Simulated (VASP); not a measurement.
Fe3Cl, 4 atoms in the cell. Symmetry: Fm-3m, No. 225, cubic system. The conventional cell has a = 6.854 Å, b = 6.854 Å, c = 6.854 Å, α = 90.00°, β = 90.00°, γ = 90.00°. Fe (site symmetry -43m) has 4 Cl at 2.97 Å and 4 Fe at 2.97 Å as nearest neighbours. Fe (site symmetry m-3m) is surrounded by 8 Fe at 2.97 Å. Cl (site symmetry m-3m) has 8 Fe at 2.97 Å as nearest neighbours. The cell was built by a generator and needn't be a form met in nature.

```yaml
Program: VASP 6.6.1
Task: band structure
Functional: SCAN
Dispersion: D3
Potentials_or_basis: VASP PAW PBE potentials, release 64 (Fe, Cl)
Cutoff: 520 eV
k_mesh: 7 × 7 × 7
Occupations: gaussian, width 0.1 eV
Spin: collinear spin, antiferromagnetic start
Starting_moments: "[3.0, -3.0, 3.0, 0.0] μB"
Hubbard_terms: Fe d U = 5 eV
Further_INCAR_settings: ALGO = Normal; EDIFF = 1e-07; NBANDS = 28
```

Potentials or basis: VASP PAW PBE potentials, release 64 (Fe, Cl).

Launch:

```console
$ cat potpaw_PBE.64/Fe/POTCAR potpaw_PBE.64/Cl/POTCAR > POTCAR
$ mpirun -np 1 vasp_std > vasp.out
```

Hardware: 1 thread of Intel(R) Xeon(R) 6975P-C (Granite Rapids) (shared host).

**Question.** Estimate the wall time of this run.

**Answer.** Run time: 10 min on 1 thread of Intel(R) Xeon(R) 6975P-C (Granite Rapids), with other jobs on the host, peak memory 0.31 GiB. Counts: scf iterations 86, k points 20.
